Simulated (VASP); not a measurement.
Calculation: PBE GGA + U (Dudarev), VASP's PBE PAW potentials (set 64) (plane waves; VASP).

Input for VASP

### KPOINTS
```
Automatic mesh
0
Gamma
5 5 7
0 0 0
```

POSCAR:
```
VO2
1
    4.3954210000     0.0000000000     0.0000000000
    0.0000000000     4.3954210000     0.0000000000
    0.0000000000     0.0000000000     2.9689480000
V O
2 4
Direct
  0.0000000000   0.0000000000   0.0000000000
  0.5000000000   0.5000000000   0.5000000000
  0.2996400000   0.2996400000   0.0000000000
  0.7003600000   0.7003600000   0.0000000000
  0.2003600000   0.7996400000   0.5000000000
  0.7996400000   0.2003600000   0.5000000000
```

INCAR:
```
! general
SYSTEM    =  VO2
PREC      =  Accurate
ENCUT     =  400
LREAL     =  .False.
LASPH     =  .True.

! electronic loop
EDIFF     =  1E-6
NELM      =  100
ALGO      =  Normal
LMAXMIX   =  4

! smearing
ISMEAR    =  -1
SIGMA     =  0.1

! functional
GGA       =  PE

! spin
ISPIN     =  2

! DFT+U
LDAU      =  .True.
LDAUTYPE  =  2
LDAUL     =  2 -1
LDAUU     =  4.0 0
LDAUJ     =  0 0

! ions
ISIF      =  2

! output
LWAVE     =  .False.
LCHARG    =  .False.
LORBIT    =  11
```

POTCAR, in this order: V_sv O (PBE.64 set). Program: vasp_std. The INCAR's line for the spin-polarised start is left out here.

The resulting files:

### OSZICAR
```
       N       E                     dE             d eps       ncg     rms          rms(c)
DAV:   1     0.571064656770E+03    0.57106E+03   -0.24718E+04  3120   0.144E+03
DAV:   2    -0.177426332747E+02   -0.58881E+03   -0.56484E+03  3688   0.478E+02
DAV:   3    -0.608047193334E+02   -0.43062E+02   -0.42662E+02  3536   0.138E+02
DAV:   4    -0.615447690988E+02   -0.74005E+00   -0.73767E+00  3592   0.185E+01
DAV:   5    -0.615542081652E+02   -0.94391E-02   -0.94370E-02  3464   0.221E+00    0.493E+01
DAV:   6    -0.461223960869E+02    0.15432E+02   -0.11354E+02  3600   0.864E+01    0.201E+01
DAV:   7    -0.457518349728E+02    0.37056E+00   -0.32750E+01  3632   0.534E+01    0.192E+01
DAV:   8    -0.450848427608E+02    0.66699E+00   -0.37726E+00  3816   0.182E+01    0.637E+00
DAV:   9    -0.452482529474E+02   -0.16341E+00   -0.91185E-01  3824   0.743E+00    0.209E+00
DAV:  10    -0.452972177727E+02   -0.48965E-01   -0.96441E-02  3736   0.288E+00    0.104E+00
DAV:  11    -0.453087121724E+02   -0.11494E-01   -0.97940E-03  3648   0.779E-01    0.363E-01
DAV:  12    -0.453108284118E+02   -0.21162E-02   -0.13368E-03  3736   0.259E-01    0.152E-01
DAV:  13    -0.453109270486E+02   -0.98637E-04   -0.29075E-04  3336   0.127E-01    0.591E-02
DAV:  14    -0.453109579867E+02   -0.30938E-04   -0.85940E-05  3664   0.740E-02    0.277E-02
DAV:  15    -0.453109623270E+02   -0.43403E-05   -0.10561E-05  3480   0.245E-02    0.140E-02
DAV:  16    -0.453109634954E+02   -0.11684E-05   -0.30134E-06  2936   0.137E-02    0.793E-03
DAV:  17    -0.453109634835E+02    0.11917E-07   -0.55513E-07  1752   0.754E-03
   1 F= -.45310963E+02 E0= -.45310860E+02  d E =-.206310E-03  mag=     2.0000
```

File OUTCAR:
```
------------------------ aborting loop because EDIFF is reached ----------------------------------------
  FORCE on cell =-STRESS in cart. coord.  units (eV):
  Direction    XX          YY          ZZ          XY          YZ          ZX
  --------------------------------------------------------------------------------------
  Total        4.7835074      4.7835074      5.4252204     -0.0000000      0.0000000      0.0000000
  in kB      133.6144678    133.6144678    151.5389997     -0.0000000      0.0000000      0.0000000
  external PRESSURE =     139.5893117 kB  Pullay stress =       0.0000000 kB
  volume of cell :       57.36
      direct lattice vectors                 reciprocal lattice vectors
     4.395421000  0.000000000  0.000000000     0.227509492  0.000000000  0.000000000
     0.000000000  4.395421000  0.000000000     0.000000000  0.227509492  0.000000000
     0.000000000  0.000000000  2.968948000     0.000000000  0.000000000  0.336819641
  FREE ENERGIE OF THE ION-ELECTRON SYSTEM (eV)
  ---------------------------------------------------
  free  energy   TOTEN  =       -45.3109634835 eV

  energy  without entropy=      -45.3107571731  energy(sigma->0) =      -45.31086033

 total charge

# of ion       s       p       d       tot
------------------------------------------
    1        2.305   6.373   2.796  11.475
    2        2.305   6.373   2.796  11.475
    3        1.598   3.547   0.000   5.145
    4        1.598   3.547   0.000   5.145
    5        1.598   3.547   0.000   5.145
    6        1.598   3.547   0.000   5.145
--------------------------------------------------
tot         11.002  26.936   5.592  43.530

 magnetization (x)

# of ion       s       p       d       tot
------------------------------------------
    1        0.015   0.014   1.029   1.058
    2        0.015   0.014   1.029   1.058
    3       -0.002  -0.039   0.000  -0.041
    4       -0.002  -0.039   0.000  -0.041
    5       -0.002  -0.039   0.000  -0.041
    6       -0.002  -0.039   0.000  -0.041
--------------------------------------------------
tot          0.022  -0.127   2.059   1.953
```
(Selected blocks of OUTCAR.)

At this cut-off the stress carries a Pulay error, which pulls relaxed volumes low. The run has a spin-polarised start. Other spin orders were not tried in this run.

The structure comes from a computed database's VO2 entry (P4_2/mnm), with its cell rescaled; how it stands against other phases isn't given here. The cell was not relaxed at this level, and the large positive pressure shows that it is compressed. The run is one of a series of settings (LDAU = .TRUE., LDAUJ = 0 0, LDAUL = 2 -1, LDAUTYPE = 2, LDAUU = 4.0 0 against the base run), some of them coarse on purpose.
